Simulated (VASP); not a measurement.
Input of a VASP 6.6.1 run:

Contents of INCAR:

```
ALGO     = Normal         # electronic algorithm
EDIFF    = 1E-7           # SCF threshold, eV
ENCUT    = 520            # plane-wave cutoff, eV
GGA      = PE             # functional
ISIF     = 2              # what is computed and relaxed
ISMEAR   = -1             # smearing method
LASPH    = T              # aspherical terms in the spheres
LCHARG   = F              # write CHGCAR
LREAL    = F              # projectors in reciprocal space
LWAVE    = F              # write WAVECAR
NBANDS   = 31             # bands
NELM     = 100            # most SCF steps
PREC     = Accurate       # precision mode
SIGMA    = 0.05           # smearing width, eV
```

KPOINTS

```
k-points
0
Gamma
  6 6 6
```

POSCAR

```
Ta3SbOs
1.0
    4.2735800500      0.0000000000      0.0000000000
    0.0000000000      4.2735800500      0.0000000000
    0.0000000000      0.0000000000      4.2735800500
Ta Sb Os
3 1 1
Direct
    0.5000000000      0.0000000000      0.0000000000
    0.0000000000      0.5000000000      0.0000000000
    0.0000000000      0.0000000000      0.5000000000
    0.5000000000      0.5000000000      0.5000000000
    0.0000000000      0.0000000000      0.0000000000
```

Potentials or basis: VASP PAW PBE potentials, release 64 (Ta_pv, Sb, Os).

The run is started by

```sh
$ cat potpaw_PBE.64/Ta_pv/POTCAR potpaw_PBE.64/Sb/POTCAR potpaw_PBE.64/Os/POTCAR > POTCAR
$ mpirun -np 1 vasp_std > vasp.out
```

**Question.** Predict the band gap on the k mesh.

**Answer.** None (metal or under the smearing width).

**Question.** Estimate the pressure.

**Answer.** 122.6 GPa.

Caveat: the pressure on the cell as given is tens of GPa. Spin-orbit coupling is left out, which matters for the levels of Os, Sb, Ta.

Time and hardware: the PBE single point behind this (5 atoms in its input) took 22 s of wall time on one MPI rank of AMD EPYC 9R45 (Zen 5). The host was shared with other jobs, which can slow a run.
